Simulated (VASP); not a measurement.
Computed with r2SCAN meta-GGA with spin-orbit coupling, VASP's PBE PAW potentials (set 64) (plane waves; VASP 6.6.1).

Input for VASP

INCAR:
```
SYSTEM = SrF2
PREC = Accurate; ENCUT = 520; LREAL = .FALSE.
LASPH = .TRUE.
EDIFF = 1E-6; NELM = 100; ALGO = Normal
LMAXMIX = 4; LMIXTAU = .TRUE.
ISMEAR = 0; SIGMA = 0.05
METAGGA = R2SCAN; GGA_COMPAT = .FALSE.
MAGMOM = 9*0; LSORBIT = .TRUE.
LWAVE = .FALSE.; LCHARG = .FALSE.
```

**KPOINTS**
```
Automatic mesh
0
Gamma
6 6 6
0 0 0
```

**POSCAR**
```
SrF2
4.0980050
  0.0000000000   0.7071067484   0.7071067484
  0.7071067484   0.0000000000   0.7071067484
  0.7071067484   0.7071067484   0.0000000000
Sr F
1 2
Cart
  0.0000000000   0.0000000000   0.0000000000
  0.3535533742   0.3535533742   0.3535533742
  1.0606601226   1.0606601226   1.0606601226
```

KPOINTS_OPT:
```
k-points along high-symmetry lines
8
Line-mode
Reciprocal
  0.000000   0.000000   0.000000 ! GAMMA
  0.500000   0.000000   0.500000 ! X

  0.500000   0.000000   0.500000 ! X
  0.625000   0.250000   0.625000 ! U

  0.375000   0.375000   0.750000 ! K
  0.000000   0.000000   0.000000 ! GAMMA

  0.000000   0.000000   0.000000 ! GAMMA
  0.500000   0.500000   0.500000 ! L

  0.500000   0.500000   0.500000 ! L
  0.500000   0.250000   0.750000 ! W

  0.500000   0.250000   0.750000 ! W
  0.500000   0.000000   0.500000 ! X
```

POTCAR, in this order: Sr_sv F (PBE.64 set). Program: vasp_ncl.

Question: What will the output report for the number of irreducible k-points (NKPTS), number of bands (NBANDS), largest plane-wave count, number of space-group operations, FFT grid (NGX, NGY, NGZ)?

Answer: 
```json
{
 "number of irreducible k-points (NKPTS)": "16",
 "number of bands (NBANDS)": "32",
 "largest_plane_wave_count": "2726",
 "number_of_space_group_operations": "48",
 "FFT grid (NGX, NGY, NGZ)": "30 × 30 × 30"
}
```

The compound is SrF2 in the fluorite structure. It was relaxed first.
